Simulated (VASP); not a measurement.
Ta2C under changes of volume

One of the cells (14.050 Å³/atom); the others are scaled copies at fixed shape and fractional positions:

```
CELL_PARAMETERS angstrom
3.12647 0.00000 0.00000
-1.56323 2.70760 0.00000
0.00000 0.00000 4.97916
ATOMIC_POSITIONS crystal
Ta 0.66667 0.33333 0.74799
Ta 0.33333 0.66667 0.25201
C 0.00000 0.00000 0.00000
```

| Item | Value |
| --- | --- |
| Program | VASP 6.6.1 |
| Functional | PBEsol |
| Potentials or basis | VASP PAW PBE potentials, release 64 (Ta_pv, C) |
| Cutoff | 520 eV |
| k mesh | 10 × 10 × 6 |
| Occupations | fermi-dirac, width 0.05 eV |
| Spin | no spin polarisation |

```csv
volume (Å³/atom),energy over the lowest point (meV/atom),pressure (GPa),largest force (eV/Å)
12.948,?,?,?
13.223,11.29,9.9,0.433
13.499,0.00,3.3,0.231
14.050,8.52,-7.9,0.125
14.325,26.32,-12.7,0.283
14.601,51.94,-17.1,0.430
```

What does the run at 12.948 Å³/atom give?

Energy over the lowest point 34.49 meV/atom; pressure 17.2 GPa; largest force 0.653 eV/Å.

Worked out: A Birch-Murnaghan fit of order 3 (a polynomial in V^(-2/3)) to the other rows has its minimum at 13.65 Å³/atom with B0 = V·E''(V) = 291 GPa and B' = 4.2 at fixed shape and positions, which overstates the stiffness. It gives 34.46 meV/atom at 12.948 Å³/atom, against the run's 34.49, and -dE/dV = 17.2 GPa, against 17.2.

Energies are extrapolated to zero smearing.

Caveats: the PAW data sets were made with another functional, which shifts forces and pressure a little.

Run times: 6 timed runs behind this (PBEsol equation of state; inputs of 3 atoms) took 26 to 33 s of wall time each (median 30 s), on one MPI rank of Intel Xeon 6975P-C (Granite Rapids). Launch command: `mpirun -np 1 vasp_std > vasp.out`. The hosts were shared with other jobs, which can slow a run.
